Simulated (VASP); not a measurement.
These are r2SCAN meta-GGA, VASP's PBE PAW potentials (set 64) (plane waves; VASP) values and carry that method's errors.

VASP ran on this input.

KPOINTS:
```
Automatic
0
gamma
  9 9 7
```

**INCAR**
```
ALGO  =  Normal
EDIFF  =  1E-6
EDIFFG  =  -0.02
ENCUT  =  400
IBRION  =  2
ISIF  =  3
ISMEAR  =  1
LASPH  =  .TRUE.
LCHARG  =  .FALSE.
LMIXTAU  =  .TRUE.
LREAL  =  .FALSE.
LWAVE  =  .FALSE.
METAGGA  =  R2SCAN
NELM  =  100
NSW  =  60
PREC  =  Accurate
SIGMA  =  0.1
SYSTEM  =  P
```

POSCAR:
```
P
1
    1.6988518569    -5.1497802949     0.0000000000
    1.6988518569     5.1497802949    -0.0000000000
    0.0000000000     0.0000000000     3.9879277362
P
4
Direct
  0.1058615113   0.8941384887   0.9343886012
  0.3941384887   0.6058615113   0.4343886012
  0.6058615113   0.3941384887   0.5656113988
  0.8941384887   0.1058615113   0.0656113988
```

POTCAR, in this order: P (PBE.64 set). Program: vasp_std.

### Question
What will the output report for the number of irreducible k-points (NKPTS), number of bands (NBANDS), largest plane-wave count, number of space-group operations, FFT grid (NGX, NGY, NGZ)?

### Answer

The number of irreducible k-points (NKPTS) is 100. The number of bands (NBANDS) comes out as 14 and the largest plane-wave count comes out as 1288. The number of space-group operations comes out as 8 and the FFT grid (NGX, NGY, NGZ) is 36 × 36 × 28.

The compound is P in the black structure. This run relaxes it. Symmetry was kept, so distortions that lower it aren't found. The start is the result of an earlier pass.
